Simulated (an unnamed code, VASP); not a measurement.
# SrO in two plane-wave programs

Wanted: the spread between two codes on one cell, functional and k mesh. The structure shown is the end of the unnamed-code relaxation below.

Calculated with the unnamed code; plane waves, with VASP 6.6.1 beside it; PBEsol.

## Step 1: The starting structure

It takes space group I4/mmm (No. 139, tetragonal). Conventional cell: a = 3.695 Å, b = 3.695 Å, c = 5.071 Å, α = 90.00°, β = 90.00°, γ = 90.00°. Sr has 6 O at 2.54 to 2.61 Å nearest. Nearest to O lie 6 Sr at 2.54 to 2.61 Å. Farther neighbours and most contacts between anions are not listed.

## Step 2: unnamed code: relaxation, PBEsol

The unnamed code runs on its PAW soft_1 files.

This run makes the geometry at which the two programs are then compared.

input.yaml

```yaml
crystal:
  lattice:
    - [3.69462768, 0.0, 0.0]
    - [0.0, 3.69462768, 0.0]
    - [0.0, 0.0, 5.061071496]
  atoms:
    - { symbol: Sr, position: [0.0, 0.0, 0.0] }
    - { symbol: Sr, position: [0.5, 0.5, 0.5] }
    - { symbol: O, position: [0.0, 0.0, 0.5] }
    - { symbol: O, position: [0.5, 0.5, 0.0] }
kpoints:
  mp_grid: { grid: [8, 8, 6] }
scf:
  occupations: { method: fermi_dirac, width: 0.02 }
hamiltonian:
  xc: pbesol
  pseudopotentials: { kind: paw, paw: { folder: soft_1 }, xc_functional: pbe }
basis:
  ecutwfc: 600
output:
  forces: true
  stress: true
relax:
  f_tol: 0.005
  max_steps: 70
  cell: { stress_tol: 0.02, p_target: 0, fix: [a, b, alpha, beta, gamma] }
```

Command:

```
$ dft run input.yaml --threads 4 --pin off --max-ram 18432MiB --backend cpu --events-out ev --progress --plain --runs-dir out
```

Numbers of over 12 decimals in the logs are rounded to 6 here.

The program printed:

```text
Engine: dft, aarch64-unknown-linux-gnu
Pseudopotentials: kind: paw
Pseudopotential: Sr, paw, valence charge 10, recommended cutoff 420 eV (normal), soft_1/Sr.paw
Pseudopotential: O, paw, valence charge 6, recommended cutoff 420 eV (normal), soft_1/O.paw
Functional definition: PBEsol
  exchange = pbesol_x
  correlation = pbesol_c
Crystal: 4 atoms, lattice volume = 69.085 Å³
Basis set: ecut = 600 eV, 2349 PW (Γ), exchange–correlation on 60×60×90 points (8 copies of the dense FFT grid, shifted against one another)
Bands: 20, of which v1, the nominal top of the filled ones, is band 16 counted from 1 (15 counted from 0)
Symmetry: 32 space group operations
Space group: I4/mmm (ITA 139), of the structure as read, at distance tolerance 4.1e-5 Å
k-points: 60 of 384
Non-local potential: Sr, projectors of the file, l = 0: 3, l = 1: 2, l = 2: 2
Non-local potential: O, projectors of the file, l = 0: 2, l = 1: 2, l = 2: 1
PAW form: soft (Blöchl's): semilocal exchange-correlation on the pseudo side does not see the compensation charge
PAW frozen core: Sr, regenerated for the run's functional, and the local potential with it (the file was generated under x = pbe(κ = 0.804, μ = 0.219515), c = pbe(β = 0.066725))
PAW frozen core: O, regenerated for the run's functional, and the local potential with it (the file was generated under x = pbe(κ = 0.804, μ = 0.219515), c = pbe(β = 0.066725))
PAW one-centre angular grid: Sr, 110 points (default); XC on 64 Gauss nodes
PAW one-centre angular grid: O, 110 points (default); XC on 64 Gauss nodes
Initial density: superposition of atomic densities (chi_scale 0.1, normalization cell, long waves kept (reshape's long-wave potential 0.00 eV rms))
Initial wavefunctions: pseudopotential atomic-orbital guess
Functional: x = pbesol(κ = 0.804, μ = 0.123457), c = pbesol(β = 0.046)
SCF iter   1: F=—  HF=-8113.395477 eV  |F-HF|=—  |Δ(HF+E_count)|=         —  Δρ=9.90e-2  dr2=5.73e0  ethr=3.10e-3  ⟨swp⟩=9.6  Hψ=8107  notcnv=0
preconditioner: auto → none  [insulator: Δε(μ)=1.691 eV  Ē_g=14.461 eV  σ=0.020 eV  W_gap=1.00  n_scr=14 (ndim 8)  ℏωp=23.6 eV  f_vac=0.000  D(μ)=0.00/eV (n_scr^D=0)  ε∞_Penn≈3.7]
SCF iter   2: F=—  HF=-8112.194592 eV  |F-HF|=—  |Δ(HF+E_count)|=    1.20e0  Δρ=1.56e-2  dr2=1.79e-1  ethr=3.10e-3  ⟨swp⟩=3.6  Hψ=3128  notcnv=0
SCF iter   3: F=—  HF=-8112.228724 eV  |F-HF|=—  |Δ(HF+E_count)|=   3.41e-2  Δρ=7.82e-3  dr2=3.95e-2  ethr=5.59e-4  ⟨swp⟩=2.1  Hψ=1524  notcnv=0
SCF iter   4: F=—  HF=-8112.251710 eV  |F-HF|=—  |Δ(HF+E_count)|=   2.30e-2  Δρ=7.83e-4  dr2=3.71e-4  ethr=1.24e-4  ⟨swp⟩=4.0  Hψ=2435  notcnv=0
SCF iter   5: F=—  HF=-8112.251817 eV  |F-HF|=—  |Δ(HF+E_count)|=   1.07e-4  Δρ=1.19e-4  dr2=3.58e-6  ethr=1.16e-6  ⟨swp⟩=2.0  Hψ=2160  notcnv=0
SCF iter   6: F=—  HF=-8112.251871 eV  |F-HF|=—  |Δ(HF+E_count)|=   5.34e-5  Δρ=1.17e-5  dr2=7.07e-8  ethr=3.13e-10  ⟨swp⟩=4.6  Hψ=6553  notcnv=0
SCF iter   7: F=-8112.251871 eV  HF=-8112.251871 eV  |F-HF|=4.55e-11  |Δ(HF+E_count)|=   1.35e-8  Δρ=1.10e-6  dr2=2.89e-10  ethr=2.21e-10  ⟨swp⟩=3.0  Hψ=4918  notcnv=0
SCF 1 converged in 7 iterations: F = -8112.251871 eV  dr2 = 2.89e-10
  greatest PAW one-centre occupation: 0.987 electrons in one spin orbital (limit 2), on the Sr atom at site 1 (counted from 0), in its partial waves of l = 0
relax step   1: F+E_penalty+E_count = -8112.25187090 eV  Δ(F+E_penalty+E_count) = +0.000e0 eV  max|allowed force component| = 1.152e-29 eV/Å  Δτ_max = 0.0000 Å  P = -2.226 GPa  Ω = 69.085 Å³  fix = [a, b, alpha, beta, gamma]  reactions: a -3.523, b -3.523 GPa  (7 SCF iters, dr2 threshold 1.00e-7 eV, accepted)
[...]
relax step   2: F+E_penalty+E_count = -8112.25199946 eV  Δ(F+E_penalty+E_count) = -1.286e-4 eV  max|allowed force component| = 2.347e-29 eV/Å  Δτ_max = 0.0000 Å  P = -2.463 GPa  Ω = 69.258 Å³  energy of the carried Pulay correction = -4.665e-6 eV  fix = [a, b, alpha, beta, gamma]  reactions: a -3.635, b -3.635 GPa  (6 SCF iters, dr2 threshold 3.42e-7 eV, accepted)
[...]
relax step   3: F+E_penalty+E_count = -8112.25201664 eV  Δ(F+E_penalty+E_count) = -1.717e-5 eV  max|allowed force component| = 2.971e-30 eV/Å  Δτ_max = 0.0000 Å  P = -2.406 GPa  Ω = 69.215 Å³  energy of the carried Pulay correction = -3.524e-6 eV  fix = [a, b, alpha, beta, gamma]  reactions: a -3.608, b -3.608 GPa  (6 SCF iters, dr2 threshold 3.60e-8 eV, accepted)
[...]
relax step   4: F+E_penalty+E_count = -8112.25202006 eV  Δ(F+E_penalty+E_count) = -3.426e-6 eV  max|allowed force component| = 5.202e-30 eV/Å  Δτ_max = 0.0000 Å  P = -2.406 GPa  Ω = 69.215 Å³  fix = [a, b, alpha, beta, gamma]  reactions: a -3.608, b -3.608 GPa  stress off target by 1.36e-3 GPa on what of the cell is left free  SCF on the basis re-selected at this cell (its energy is not comparable with the rows above)  (7 SCF iters)
basis re-selected at this cell: Δ(F+E_penalty+E_count) = -3.426e-6 eV, ΔP = +0.000 GPa vs the last step (what re-selecting the basis moved, of the pressure what is left beyond the Pulay correction that the steps carried, after the strain that the cell walked since its last selection, with what the two solves' SCF thresholds leave and, on support functions, any second-order correction that the steps lacked; it is no m [...]
SCF converged after 7 iterations
Free energy (F): -8112.252020 eV
Harris-Foulkes:  -8112.252020 eV  (|F-HF|=9.09e-13)
Internal energy: -8112.252020 eV  (E = F + TS)
E sigma→0 (E₀):  -8112.252020 eV
Fermi energy:    9.204301 eV
--- Per-component energies (eV) ---
  E_band       = -125.511748
  E_kinetic    = 804.897476
  E_local      = -1778.087176  (includes V_loc(G=0)·N_el)
  E_nonlocal   = 574.106424
  E_hartree    = 470.671158
  E_xc         = -492.353829
  E_vxc        = -496.745146  (∫ρ·V_xc dr)
  E_paw        = -5592.704946  (= ΣΔE_a)
  E_vpaw       = -171.026026  (= ΣTr[D̂ρ^β])
  E_aug_tail   = 0.000372  (compensation charges beyond the density's cutoff)
  E_ewald      = -2099.120770
  E_core_change = 0.339272  (= ΣΔE_core)
  E_smearing   = -0.000000  (= −TS)
  E_closure    = 0.000000  (closes the sum)
  Σ components = -8112.252020   (vs F -8112.252020, Δ=0.00e0)
--- Forces (eV/Å), atoms counted from 1 ---
  atom   1  Sr    -0.00000000    -0.00000000    -0.00000000
  atom   2  Sr    -0.00000000    -0.00000000     0.00000000
  atom   3  O      0.00000000     0.00000000     0.00000000
  atom   4  O      0.00000000     0.00000000     0.00000000
  max |Σ_I F_I| component: 4.44e-30 eV/Å
--- Stress (GPa, compression-positive) ---
       -3.607907       0.000000       0.000000
        0.000000      -3.607907       0.000000
        0.000000       0.000000      -0.001361
  P = ⅓ Tr σ = -2.4057 GPa (-24.057 kbar)
--- Relaxed structure (3 steps of the walk, 3 accepted, 1 SCFs on fresh bases) ---
  F+E_penalty+E_count = -8112.25202006 eV   max|allowed force component| = 5.202e-30 eV/Å   (the final SCF, on the basis selected at the relaxed cell)
  cell:  # Å, volume = 69.2153 Å³
    - [3.69462768, 0, 0.0]
    - [0, 3.69462768, 0.0]
    - [0.0, 0.0, 5.070620]
  atoms:
    - { symbol: Sr, position: [0, 0, 0] }
    - { symbol: Sr, position: [0.5, 0.5, 0.5] }
    - { symbol: O, position: [0, 0, 0.5] }
    - { symbol: O, position: [0.5, 0.5, 0] }
```

Together with a second run for the bands (not shown), it took 10 s on 4 threads of Arm Neoverse V2, shared host.

The column dr2 measures how far the density is from self-consistency, as an energy; F and HF (Harris–Foulkes) agree once it is small.

## Step 3: VASP: single point, PBEsol

The same cell, functional, mesh and smearing now go to VASP, with its own data sets.

Lines of VASP's logs that name or quote its potential files are left out.

INCAR

```
ALGO     = Normal         # electronic algorithm
EDIFF    = 1E-7           # SCF threshold, eV
ENCUT    = 520            # plane-wave cutoff, eV
GGA      = PS             # functional
ISIF     = 2              # what is computed and relaxed
ISMEAR   = -1             # smearing method
LASPH    = T              # aspherical terms in the spheres
LCHARG   = F              # write CHGCAR
LREAL    = F              # projectors in reciprocal space
LWAVE    = F              # write WAVECAR
NBANDS   = 24             # bands
NELM     = 80             # most SCF steps
PREC     = Accurate       # precision mode
SIGMA    = 0.02           # smearing width, eV
```

POSCAR

```
SrO
1.0
    3.6946276800      0.0000000000      0.0000000000
    0.0000000000      3.6946276800      0.0000000000
    0.0000000000      0.0000000000      5.0706199232
Sr O
2 2
Direct
    0.0000000000      0.0000000000      0.0000000000
    0.5000000000      0.5000000000      0.5000000000
    0.0000000000      0.0000000000      0.5000000000
    0.5000000000      0.5000000000      0.0000000000
```

KPOINTS

```
k-points
0
Gamma
  8 8 6
```

Potentials, in the order of the species: Sr_sv and O (PBE family, release 64).

Command:

```
$ mpirun -np 1 vasp_std > vasp.out
```

The program printed:

```text
[banner, memory and clock lines left out]
POSCAR found type information on POSCAR SrO
 POSCAR found :  2 types and       4 ions
|                                                                             |
|                                                                             |
|     You enforced a specific xc type in the INCAR file but a different       |
|     [... a line on the potential file left out ...]
|     I HOPE YOU KNOW WHAT YOU ARE DOING!                                     |
|                                                                             |

 LDA part: xc-table for (Slater+PW92), standard interpolation
 POSCAR, INCAR and KPOINTS ok, starting setup
 FFT: planning ... GRIDC
 FFT: planning ... GRID_SOFT
 FFT: planning ... GRID
 WAVECAR not read
 entering main loop
N       E                     dE             d eps       ncg     rms          rms(c)
DAV:   1     0.176180593004E+03    0.17618E+03   -0.16861E+04  2880   0.129E+03
DAV:   2    -0.190624557861E+02   -0.19524E+03   -0.18418E+03  4016   0.282E+02
DAV:   3    -0.289164363389E+02   -0.98540E+01   -0.97878E+01  4456   0.572E+01
DAV:   4    -0.292088727421E+02   -0.29244E+00   -0.29232E+00  3912   0.763E+00
DAV:   5    -0.292109757870E+02   -0.21030E-02   -0.21030E-02  3920   0.784E-01    0.235E+01
DAV:   6    -0.254861391146E+02    0.37248E+01   -0.18174E+01  3520   0.228E+01    0.285E+01
DAV:   7    -0.253343187748E+02    0.15182E+00   -0.14664E+00  3696   0.654E+00    0.188E+01
DAV:   8    -0.252696014473E+02    0.64717E-01   -0.59134E-01  3024   0.508E+00    0.158E+00
DAV:   9    -0.252528655287E+02    0.16736E-01   -0.67772E-02  4296   0.165E+00    0.471E-01
DAV:  10    -0.252542300096E+02   -0.13645E-02   -0.64179E-03  3592   0.421E-01    0.201E-01
DAV:  11    -0.252543415777E+02   -0.11157E-03   -0.83060E-04  3672   0.155E-01    0.211E-02
DAV:  12    -0.252543730607E+02   -0.31483E-04   -0.78488E-05  3656   0.461E-02    0.330E-02
DAV:  13    -0.252543704031E+02    0.26576E-05   -0.10212E-05  4040   0.215E-02    0.824E-03
DAV:  14    -0.252543705108E+02   -0.10768E-06   -0.15323E-06  3864   0.696E-03    0.233E-03
DAV:  15    -0.252543702639E+02    0.24693E-06   -0.73289E-08  2560   0.201E-03    0.836E-04
DAV:  16    -0.252543702216E+02    0.42258E-07   -0.34949E-08  1872   0.115E-03
   1 F= -.25254370E+02 E0= -.25254370E+02  d E =-.858838E-12
```

OUTCAR, selected parts (step 3):

```text
 ion  position               nearest neighbor table
   1  0.000  0.000  0.000-   3 2.54   3 2.54   4 2.61   4 2.61   4 2.61   4 2.61   2 3.64   2 3.64
                             2 3.64   2 3.64   2 3.64   2 3.64   2 3.64   2 3.64
   2  0.500  0.500  0.500-   4 2.54   4 2.54   3 2.61   3 2.61   3 2.61   3 2.61   1 3.64   1 3.64
                             1 3.64   1 3.64   1 3.64   1 3.64   1 3.64   1 3.64
   3  0.000  0.000  0.500-   1 2.54   1 2.54   2 2.61   2 2.61   2 2.61   2 2.61
   4  0.500  0.500  0.000-   2 2.54   2 2.54   1 2.61   1 2.61   1 2.61   1 2.61

   2 primitive cells build up your supercell.

   2 primitive cells build up your supercell.

----------------------------------------------------------------------------------------

  volume of cell :      34.6077

  direct lattice vectors                    reciprocal lattice vectors
    -1.847313840 -1.847313840 -2.535309962     0.000000000 -0.270663267 -0.197214545
     1.847313840  1.847313840 -2.535309962     0.270663267  0.000000000 -0.197214545
     1.847313840 -1.847313840  2.535309962     0.270663267 -0.270663267  0.000000000

 Following reciprocal coordinates:
            Coordinates               Weight
  0.000000  0.000000  0.000000      1.000000
  0.125000  0.000000  0.000000      4.000000
  0.250000  0.000000  0.000000      4.000000
  0.375000  0.000000  0.000000      4.000000
  0.500000  0.000000  0.000000      2.000000
  0.125000  0.125000  0.000000      4.000000
  0.250000  0.125000  0.000000      8.000000
[...]
10     -12.2701      2.00000
     11       0.8021      2.00000
     12       1.0332      2.00000
     13       1.2444      2.00000
     14       1.2444      2.00000
     15       1.3259      2.00000
     16       1.3259      2.00000
     17       4.6389      0.00000
     18       5.4485      0.00000
     19       7.3058      0.00000
     20       7.7781      0.00000
     21       7.7781      0.00000
     22       8.6966      0.00000
     23       9.5882      0.00000
     24      10.3658      0.00000

 k-point    17 :       0.1250    0.0000    0.1667
  band No.  band energies     occupation
      1     -30.8673      2.00000
      2     -30.7237      2.00000
      3     -14.1773      2.00000
      4     -14.0232      2.00000
      5     -13.1138      2.00000
      6     -12.9060      2.00000
      7     -12.5949      2.00000
      8     -12.5719      2.00000
      9     -12.5105      2.00000
     10     -12.1570      2.00000
     11       0.7514      2.00000
     12       0.8406      2.00000
     13       1.0065      2.00000
     14       1.1087      2.00000
     15       1.1591      2.00000
     16       1.1646      2.00000
     17       5.0453      0.00000
     18       5.9224      0.00000
     19       7.3477      0.00000
     20       7.9076      0.00000
     21       7.9261      0.00000
     22       8.9457      0.00000
     23       9.9219      0.00000
     24      10.5071      0.00000

 k-point    18 :       0.2500    0.0000    0.1667
  band No.  band energies     occupation
      1     -30.8366      2.00000
      2     -30.7263      2.00000
      3     -14.4637      2.00000
      4     -14.3692      2.00000
      5     -13.1163      2.00000
      6     -12.8404      2.00000
      7     -12.6100      2.00000
      8     -12.6001      2.00000
      9     -12.1168      2.00000
     10     -11.9027      2.00000
     11       0.2597      2.00000
     12       0.3333      2.00000
     13       0.7975      2.00000
     14       0.8104      2.00000
     15       0.8284      2.00000
     16       1.0324      2.00000
     17       6.0822      0.00000
     18       6.9655      0.00000
     19       7.2274      0.00000
     20       8.2874      0.00000
     21       8.7162      0.00000
     22       8.9413      0.00000
     23      10.3250      0.00000
     24      10.7485      0.00000

 k-point    19 :       0.3750    0.0000    0.1667
  band No.  band energies     occupation
      1     -30.7973      2.00000
      2     -30.7374      2.00000
      3     -14.7007      2.00000
      4     -14.6541      2.00000
      5     -13.0057      2.00000
      6     -12.7554      2.00000
      7     -12.7144      2.00000
      8     -12.6241      2.00000
      9     -11.8160      2.00000
     10     -11.7064      2.00000
     11      -0.2190      2.00000
     12      -0.1550      2.00000
     13       0.4975      2.00000
     14       0.5033      2.00000
     15       0.8052      2.00000
     16       0.9209      2.00000
     17       7.2444      0.00000
     18       7.3526      0.00000
     19       8.0064      0.00000
     20       8.2566      0.00000
     21       8.8894      0.00000
     22       9.7476      0.00000
     23      10.4746      0.00000
     24      10.6367      0.00000

 [... further k-points ...]

------------------------ aborting loop because EDIFF is reached ----------------------------------------

  FORCE on cell =-STRESS in cart. coord.  units (eV):
  Direction    XX          YY          ZZ          XY          YZ          ZX
  --------------------------------------------------------------------------------------
  augment    20.11497    20.11497    20.39221    -0.00000    -0.00000     0.00000
  -------------------------------------------------------------------------------------
  Total       -1.3477021     -1.3477021      0.3055451      0.0000000      0.0000000      0.0000000
  in kB      -31.1962274    -31.1962274      7.0726711      0.0000000      0.0000000      0.0000000
  external PRESSURE =     -18.4399279 kB  Pullay stress =       0.0000000 kB

 VOLUME and BASIS-vectors are now :
 -----------------------------------------------------------------------------
  energy-cutoff  :      520.00
  volume of cell :       69.22
      direct lattice vectors                 reciprocal lattice vectors
     3.694627680  0.000000000  0.000000000     0.270663267  0.000000000  0.000000000
     0.000000000  3.694627680  0.000000000     0.000000000  0.270663267  0.000000000
     0.000000000  0.000000000  5.070619923     0.000000000  0.000000000  0.197214545

 POSITION                                       TOTAL-FORCE (eV/Angst)
 -----------------------------------------------------------------------------------
      0.00000      0.00000      0.00000         0.000000      0.000000      0.000000
      1.84731      1.84731      2.53531         0.000000      0.000000      0.000000
      0.00000      0.00000      2.53531         0.000000      0.000000     -0.000000
      1.84731      1.84731      0.00000        -0.000000     -0.000000     -0.000000
 -----------------------------------------------------------------------------------
    total drift:                                0.000000      0.000000      0.000000

  FREE ENERGIE OF THE ION-ELECTRON SYSTEM (eV)
  ---------------------------------------------------
  free  energy   TOTEN  =       -25.2543702216 eV

  energy  without entropy=      -25.2543702216  energy(sigma->0) =      -25.25437022

[... 5 further parts left out ...]
```

The run ends at a pressure of -1.84 GPa.

## Step 4: Comparison

Known differences besides the potentials themselves: the cutoff is 600 eV in the unnamed code and 520 eV in VASP; the unnamed code makes its cores anew for this functional, VASP keeps those of its PBE data sets; the unnamed code's pressure holds a Pulay correction, VASP's none. Total energies have different zeros and are not compared.

Compared:

| quantity | unnamed code | VASP | difference |
| --- | --- | --- | --- |
| pressure (GPa) | -2.41 | -1.84 | -0.56 |
| gap on the k mesh (eV) | 3.072 | 3.023 | +0.049 |

A gap on the mesh is an upper bound, since the band edges may lie between its points.

## Step 5: Outcome

| Quantity | Value |
| --- | --- |
| difference in gap on the k mesh (single point, PBEsol) | 0.049 eV |
| difference in pressure (single point, PBEsol) | -0.56 GPa |

**Reading.** The difference in gap on the k mesh is 0.049 eV (single point, PBEsol), within the 0.08 eV picked in this series as the mark of a large difference. Such differences can come from data sets, numerical settings and the points named under the comparisons, not from the functional's error against experiment.

[Lines on the potential files, build, host, timing and source positions are cut from VASP's logs without a mark.]

[Logs are printed without paths, hosts, clocks, repeated set-up lines and the standing remarks that a program may print on its own settings, such as how far it seeks lower states.]

[Hosts, paths, dates, database ids (printed as entryN), source tags and the programs' standing remarks are cut or masked in the printed files.]

[VASP runs that did not converge can be left out without a line of their own.]
